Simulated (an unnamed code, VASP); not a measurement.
## Cross-check of CrTeSe (1T CrSeTe monolayer) between VASP and the unnamed code

Wanted: the spread between two codes on one cell, functional and k mesh. Of the first pair: The structure shown is the end of the unnamed-code relaxation below.

Main program and level: unnamed code; plane waves, with VASP 6.6.1 beside it; PBE, DFT+U.

### Step 1. Set-up

The cell holds 3 atoms: 1 Cr, 1 Se and 1 Te. Cell: a = 3.558 Å, b = 3.558 Å, c = 16.080 Å, α = 90.0°, β = 90.0°, γ = 120.0°. As first built, before any earlier steps moved the atoms or strained the cell (in the runner's words): own sheet built from covalent radii; start for a relaxation. Vacuum lies along c.

### Step 2. The unnamed code: relaxation, PBE, DFT+U

The unnamed code runs on its default PAW (the set named soft_2) files.

This run makes the geometry at which the two programs are then compared.

Input file input.yaml:

```yaml
crystal:
  lattice:
    - [3.6138493811, 0.0, 0.0]
    - [-1.8069246906, 3.1296853695, 0.0]
    - [0.0, 0.0, 16.08]
  atoms:
    - { symbol: Cr, position: [0.0, 0.0, 0.5108146487], spin: 3.0 }
    - { symbol: Se, position: [0.3333333333, 0.6666666667, 0.5940530353] }
    - { symbol: Te, position: [0.6666666667, 0.3333333333, 0.395132306] }
magnetization:
  spin_polarized: true
kpoints:
  mp_grid: { grid: [8, 8, 1] }
scf:
  occupations: { method: fermi_dirac, width: 0.05 }
  max_iter: 100
hamiltonian:
  xc: pbe
  hubbard: { sites: [{ species: Cr, l: d, u_eff: 1.75 }] }
relax:
  adjacent_minimum: "off"
  f_tol: 0.01
  max_steps: 60
  cell: { fix: [c, alpha, beta] }
```

Started as:

```sh
dft run input.yaml --threads 4 --pin off --max-ram 10240MiB --backend cpu --events-out ev --progress --plain --runs-dir out
```

Numbers of over 12 decimals in the logs are rounded to 6 here.

The log of the run:

```text
Cr: projections on atomic orbitals take those of the free atom [Ne] 3s2 3p6 3d5 4s1, of charge +0.00 (hamiltonian.pseudopotentials.projection_atoms); the dataset's partial waves leave at most 7.0e-7 of an orbital's norm unspanned inside its sphere
Se: projections on atomic orbitals take those of the free atom [Ar] 3d10 4s2 4p4, of charge +0.00 (hamiltonian.pseudopotentials.projection_atoms); the dataset's partial waves leave at most 2.3e-6 of an orbital's norm unspanned inside its sphere
Te: projections on atomic orbitals take those of the free atom [Kr] 4d10 5s2 5p4, of charge +0.00 (hamiltonian.pseudopotentials.projection_atoms); the dataset's partial waves leave at most 7.8e-6 of an orbital's norm unspanned inside its sphere
Engine: dft, aarch64-unknown-linux-gnu
Pseudopotentials: kind: paw
Pseudopotential: Cr, paw, valence charge 14, recommended cutoff 420 eV (normal), Cr.paw
Pseudopotential: Se, paw, valence charge 16, recommended cutoff 420 eV (normal), Se.paw
Pseudopotential: Te, paw, valence charge 16, recommended cutoff 420 eV (normal), Te.paw
Functional definition: PBE
  parameter kappa = 0.804
  parameter beta = 0.066725
  exchange = pbe_x(kappa = kappa, mu = beta*pi^2/3)
  correlation = pbe_c(beta = beta)
Crystal: 3 atoms, lattice volume = 181.868 Å³
Basis set: ecut = 420 eV, 3509 PW (Γ), exchange–correlation on 50×50×216 points (8 copies of the dense FFT grid, shifted against one another)
Bands: 30, of which v1, the nominal top of the filled ones, is band 23 counted from 1 (22 counted from 0)
Symmetry: 6 space group operations
Space group: P3m1 (ITA 156), of the structure as read, at distance tolerance 5.7e-5 Å
Magnetic group: BNS 156.49 (UNI 1279), of the structure as read, at distance tolerance 5.7e-5 Å
k-points: 10 of 64 (time reversal used)
Non-local potential: Cr, projectors of the file, l = 0: 3, l = 1: 2, l = 2: 3, l = 3: 1
Non-local potential: Se, projectors of the file, l = 0: 2, l = 1: 2, l = 2: 3, l = 3: 1
Non-local potential: Te, projectors of the file, l = 0: 2, l = 1: 2, l = 2: 2, l = 3: 2
PAW form: soft (Blöchl's): semilocal exchange-correlation on the pseudo side does not see the compensation charge
PAW one-centre angular grid: Cr, 590 points (default); XC on 64 Gauss nodes
PAW one-centre angular grid: Se, 590 points (default); XC on 64 Gauss nodes
PAW one-centre angular grid: Te, 590 points (default); XC on 64 Gauss nodes
Initial density: superposition of atomic densities (neutral atoms: chi_scale 0, normalization atom)
Starting moments: Σ|m| = 3 μB on 1 of 3 sites
Initial wavefunctions: pseudopotential atomic-orbital guess
Functional: x = pbe(κ = 0.804, μ = 0.219515), c = pbe(β = 0.066725)
SCF iter   1: F=—  HF=-15827.901394 eV  |F-HF|=—  |Δ(HF+E_count)|=         —  Δρ=4.54e-2 (↑4.54e-2 ↓3.29e-2)  dr2=1.41e1  dr2_m=1.59e-1  M=2.235 μB ∫|m|=2.967 μB  β_m=0.30  ethr=3.10e-3  ⟨swp⟩=8.7  Hψ=2893  notcnv=0
preconditioner: auto → none  [metal: Δε(μ)=0.037 eV  Ē_g=8.792 eV  σ=0.050 eV  W_gap=0.18  n_scr=40 (ndim 8)  ℏωp=11.7 eV  f_vac=0.578  D(μ)=4.27/eV (n_scr^D=28)  sad-step TF]
SCF iter   2: F=—  HF=-15826.524952 eV  |F-HF|=—  |Δ(HF+E_count)|=    1.38e0  Δρ=2.91e-2 (↑2.91e-2 ↓1.24e-2)  dr2=2.33e0  dr2_m=5.87e-1  M=2.844 μB ∫|m|=3.727 μB  β_m=1.00  ethr=3.10e-3  ⟨swp⟩=3.3  Hψ=1451  notcnv=0  defer=34
SCF iter   3: F=—  HF=-15826.645378 eV  |F-HF|=—  |Δ(HF+E_count)|=   1.20e-1  Δρ=1.17e-2 (↑1.17e-2 ↓6.43e-3)  dr2=2.78e0  dr2_m=4.59e-2  M=2.312 μB ∫|m|=3.787 μB  β_m=0.30  ethr=3.10e-3  ⟨swp⟩=3.4  Hψ=952  notcnv=0  defer=34
SCF iter   4: F=—  HF=-15826.489506 eV  |F-HF|=—  |Δ(HF+E_count)|=   1.56e-1  Δρ=4.96e-3 (↑4.96e-3 ↓4.45e-3)  dr2=2.55e-1  dr2_m=3.58e-3  M=2.706 μB ∫|m|=3.792 μB  β_m=1.00  ethr=3.10e-3  ⟨swp⟩=2.7  Hψ=955  notcnv=0  defer=36
SCF iter   5: F=—  HF=-15826.496757 eV  |F-HF|=—  |Δ(HF+E_count)|=   7.25e-3  Δρ=2.67e-3 (↑2.67e-3 ↓2.15e-3)  dr2=1.79e-2  dr2_m=1.06e-3  M=2.665 μB ∫|m|=3.852 μB  β_m=1.00  ethr=5.54e-4  ⟨swp⟩=2.2  Hψ=787  notcnv=0  defer=37
SCF iter   6: F=—  HF=-15826.519632 eV  |F-HF|=—  |Δ(HF+E_count)|=   2.29e-2  Δρ=7.09e-4 (↑7.09e-4 ↓4.24e-4)  dr2=1.59e-3  dr2_m=1.44e-4  M=2.670 μB ∫|m|=3.871 μB  β_m=1.00  ethr=3.89e-5  ⟨swp⟩=2.1  Hψ=1072  notcnv=0  defer=34
SCF iter   7: F=—  HF=-15826.534243 eV  |F-HF|=—  |Δ(HF+E_count)|=   1.46e-2  Δρ=6.10e-4 (↑6.10e-4 ↓1.95e-4)  dr2=1.11e-3  dr2_m=1.50e-4  M=2.686 μB ∫|m|=3.875 μB  β_m=0.30  ethr=3.47e-6  ⟨swp⟩=2.0  Hψ=1067  notcnv=0  defer=34
Mixer restart at iter 7: flushing history
spin-set hold released at iteration 7 (site moments contracting): the magnetisation degrees of freedom join the quasi-Newton model from the next iteration; the mixer history was flushed
[...]
SCF iter   8: F=-15826.565204 eV  HF=-15826.565204 eV  |F-HF|=1.39e-8  |Δ(HF+E_count)|=   1.49e-7  Δρ=5.57e-6 (↑5.57e-6 ↓3.28e-6)  dr2=1.96e-8  dr2_m=2.81e-8  M=2.796 μB ∫|m|=3.830 μB  ethr=3.56e-10  ⟨swp⟩=4.0  Hψ=1776  notcnv=0
SCF 3 converged in 8 iterations: F = -15826.565204 eV  dr2 = 1.96e-8
relax step   3: F+E_penalty+E_count = -15826.56520436 eV  Δ(F+E_penalty+E_count) = -1.109e-3 eV  max|allowed force component| = 3.771e-2 eV/Å  Δτ_max = 0.0128 Å  P = -0.023 GPa  Ω = 176.107 Å³  energy of the carried Pulay correction = +4.229e-4 eV  fix = [c, alpha, beta]  reactions: c -0.042 GPa  (8 SCF iters, dr2 threshold 1.64e-7 eV, accepted)
[...]
relax step   4: F+E_penalty+E_count = -15826.56529240 eV  Δ(F+E_penalty+E_count) = -8.804e-5 eV  max|allowed force component| = 2.078e-3 eV/Å  Δτ_max = 0.0038 Å  P = +0.001 GPa  Ω = 176.244 Å³  energy of the carried Pulay correction = +4.127e-4 eV  fix = [c, alpha, beta]  reactions: c +0.001 GPa  (7 SCF iters, dr2 threshold 8.89e-8 eV, accepted)
[...]
relax step   5: F+E_penalty+E_count = -15826.56491669 eV  Δ(F+E_penalty+E_count) = +3.757e-4 eV  max|allowed force component| = 2.154e-3 eV/Å  Δτ_max = 0.0000 Å  P = -0.000 GPa  Ω = 176.244 Å³  fix = [c, alpha, beta]  reactions: c +0.001 GPa  stress off target by 4.84e-4 GPa on what of the cell is left free  SCF on the basis re-selected at this cell (its energy is not comparable with the rows above)  (9 SCF iters)
basis re-selected at this cell: Δ(F+E_penalty+E_count) = +3.757e-4 eV, ΔP = -0.001 GPa vs the last step (what re-selecting the basis moved, of the pressure what is left beyond the Pulay correction that the steps carried, after the strain that the cell walked since its last selection, with what the two solves' SCF thresholds leave and, on support functions, any second-order correction that the steps lacked; it is no measure of the basis error at this ecutwfc). The dense FFT grid was sized anew with the basis: this SCF ran on 24×24×108 points, the steps before it on 25×25×108, so part of this shift can come from that change (see relax.cell in the input reference). [rest of the remark cut]
SCF converged after 9 iterations
Magnetization: 2.7956 μB (24.3978 up, 21.6022 down)
Absolute magnetization: 3.8131 μB (∫|ρ↑−ρ↓|, with the PAW one-centre terms)
Spin contamination: 0.2985 ħ² per cell (⟨S²⟩ above its minimum at these occupations)
Per-site moments (μB) at R_I (Å): [(2.924388, 1.021969), (-0.213230, 1.021969), (-0.124948, 1.165212)]
Free energy (F): -15826.564917 eV
Harris-Foulkes:  -15826.564917 eV  (|F-HF|=3.64e-12)
Internal energy: -15826.551574 eV  (E = F + TS)
E sigma→0 (E₀):  -15826.558245 eV
Entropy (-TS):   -0.013343 eV (-4.448 meV/atom)
Fermi energy:    0.767968 eV
--- Per-component energies (eV) ---
  E_band       = -1275.871188
  E_kinetic    = 639.579139
  E_local      = -26914.633320  (includes V_loc(G=0)·N_el)
  E_nonlocal   = -822.856964
  E_hartree    = 13303.430448
  E_xc         = -366.345042
  E_vxc        = -377.880436  (∫ρ·V_xc dr)
  E_hubbard    = 1.053469  (on-site DFT+U / exact-exchange correction)
  E_vhub       = -2.165477  (the Hubbard potential's part of the band-sum identity)
  E_paw        = -7771.871670  (= ΣΔE_a)
  E_vpaw       = -404.774828  (= ΣTr[D̂ρ^β])
  E_aug_tail   = -0.000412  (compensation charges beyond the density's cutoff)
  E_ewald      = 6105.092778
  E_smearing   = -0.013343  (= −TS)
  E_closure    = 0.000000  (closes the sum)
  Σ components = -15826.564917   (vs F -15826.564917, Δ=0.00e0)
--- Forces (eV/Å), atoms counted from 1 ---
  atom   1  Cr     0.00000000     0.00000000    -0.00215394
  atom   2  Se    -0.00000000     0.00000000     0.00197721
  atom   3  Te     0.00000000     0.00000000     0.00017752
  max |Σ_I F_I| component: 7.91e-7 eV/Å
--- Stress (GPa, compression-positive) ---
       -0.000484      -0.000000      -0.000000
       -0.000000      -0.000484       0.000000
       -0.000000       0.000000       0.000726
  P = ⅓ Tr σ = -0.0001 GPa (-0.001 kbar)
Occupation matrices written to <dir>
--- Relaxed structure (4 steps of the walk, 4 accepted, 1 SCFs on fresh bases) ---
  F+E_penalty+E_count = -15826.56491669 eV   max|allowed force component| = 2.154e-3 eV/Å   (the final SCF, on the basis selected at the relaxed cell)
  cell:  # Å, volume = 176.2442 Å³
    - [3.557534, 2.8417711531025688e-11, 0]
    - [-1.778767, 3.080915, 0]
    - [0, 0, 16.08]
  atoms:
    - { symbol: Cr, position: [0, 0, 0.511481] }
    - { symbol: Se, position: [0.333333, 0.666667, 0.597637] }
    - { symbol: Te, position: [0.666667, 0.333333, 0.390882] }
```

Run time: 19 s. Hardware: 4 threads of Arm Neoverse V1, shared host; peak memory 0.61 GiB.

### Step 3. VASP: single point, PBE, DFT+U, cell relaxed in part, pair 1

The same cell, functional, mesh and smearing now go to VASP, with its own data sets.

Lines of VASP's logs that name or quote its potential files are left out.

Input file INCAR:

```
SYSTEM = CrTeSe
PREC = Accurate ; ENCUT = 520
EDIFF = 1E-6 ; ISMEAR = -1
SIGMA = 0.05 ; LREAL = .FALSE.
LASPH = .TRUE. ; NELM = 150
ALGO = Normal ; ISIF = 2
LWAVE = .FALSE. ; LCHARG = .FALSE.
ISPIN = 2 ; MAGMOM = 3 0 0
LORBIT = 11 ; LMAXMIX = 4
LDAU = .TRUE. ; LDAUTYPE = 2
LDAUL = 2 -1 -1 ; LDAUU = 1.75 0 0
LDAUJ = 0 0 0 ; LDAUPRINT = 1
GGA = PE ; NBANDS = 23
```

Input file POSCAR:

```
CrTeSe
1.0
    3.5575337793      0.0000000000      0.0000000000
   -1.7787668897      3.0809146277      0.0000000000
    0.0000000000      0.0000000000     16.0800000000
Cr Se Te
1 1 1
Direct
    0.0000000000      0.0000000000      0.5114805581
    0.3333333333      0.6666666667      0.5976370921
    0.6666666667      0.3333333333      0.3908823398
```

Input file KPOINTS:

```
regular mesh
0
G
  8 8 1
  0 0 0
```

The projector-augmented-wave data sets are Cr_pv, Se and Te (PBE family, release 64).

Started as:

```sh
mpirun -np 1 vasp_std > vasp.out
```

The log of the run:

```text
[banner, memory and clock lines left out]
POSCAR found type information on POSCAR CrSeTe
 POSCAR found :  3 types and       3 ions
 LDA part: xc-table for (Slater+PW92), standard interpolation
 POSCAR, INCAR and KPOINTS ok, starting setup
 FFT: planning ... GRIDC
 FFT: planning ... GRID_SOFT
 FFT: planning ... GRID
 WAVECAR not read
 entering main loop
N       E                     dE             d eps       ncg     rms          rms(c)
DAV:   1     0.136437843139E+03    0.13644E+03   -0.11077E+04  1080   0.809E+02
DAV:   2    -0.598918691190E+01   -0.14243E+03   -0.13639E+03  1093   0.197E+02
DAV:   3    -0.167274172091E+02   -0.10738E+02   -0.10643E+02  1144   0.512E+01
DAV:   4    -0.170157779313E+02   -0.28836E+00   -0.28823E+00  1226   0.863E+00
DAV:   5    -0.170211081367E+02   -0.53302E-02   -0.53279E-02  1483   0.105E+00    0.149E+01
DAV:   6    -0.220486103233E+02   -0.50275E+01   -0.89191E+01  1095   0.466E+01    0.285E+01
DAV:   7    -0.154309624775E+02    0.66176E+01   -0.62233E+01  1108   0.471E+01    0.694E+00
DAV:   8    -0.157353571265E+02   -0.30439E+00   -0.14377E+00  1039   0.666E+00    0.333E+00
DAV:   9    -0.158066944750E+02   -0.71337E-01   -0.60802E-01  1025   0.370E+00    0.166E+00
DAV:  10    -0.158058174145E+02    0.87706E-03   -0.80748E-02  1110   0.159E+00    0.957E-01
DAV:  11    -0.158290771544E+02   -0.23260E-01   -0.31329E-02  1011   0.107E+00    0.464E-01
DAV:  12    -0.158512174528E+02   -0.22140E-01   -0.69417E-03  1102   0.422E-01    0.209E-01
DAV:  13    -0.158683964941E+02   -0.17179E-01   -0.27094E-03  1011   0.234E-01    0.109E-01
DAV:  14    -0.158763100457E+02   -0.79136E-02   -0.28444E-04  1086   0.917E-02    0.898E-02
[...]
DAV:  18    -0.158911742121E+02   -0.14607E-02   -0.10265E-04  1034   0.416E-02    0.616E-03
DAV:  19    -0.158912208982E+02   -0.46686E-04   -0.10317E-05  1017   0.120E-02    0.517E-03
DAV:  20    -0.158912436988E+02   -0.22801E-04   -0.13723E-06   973   0.572E-03    0.363E-03
DAV:  21    -0.158912741495E+02   -0.30451E-04   -0.39761E-06   970   0.796E-03    0.221E-03
DAV:  22    -0.158913005949E+02   -0.26445E-04   -0.14609E-06   899   0.474E-03    0.222E-03
DAV:  23    -0.158913095066E+02   -0.89117E-05   -0.25002E-07   885   0.196E-03    0.123E-03
DAV:  24    -0.158913186564E+02   -0.91498E-05   -0.20382E-07   821   0.135E-03    0.748E-04
DAV:  25    -0.158913185925E+02    0.63982E-07   -0.12688E-07   765   0.830E-04
   1 F= -.15891319E+02 E0= -.15884313E+02  d E =-.140108E-01  mag=     2.7797
```

[end of part 1 of 2]

[Lines on the potential files, build, host, timing and source positions are cut from VASP's logs without a mark.]

[Logs are printed without paths, hosts, clocks, repeated set-up lines and the standing remarks that a program may print on its own settings, such as how far it seeks lower states.]

[Hosts, paths, dates, database ids (printed as entryN), source tags and the programs' standing remarks are cut or masked in the printed files.]

[VASP runs that did not converge can be left out without a line of their own.]
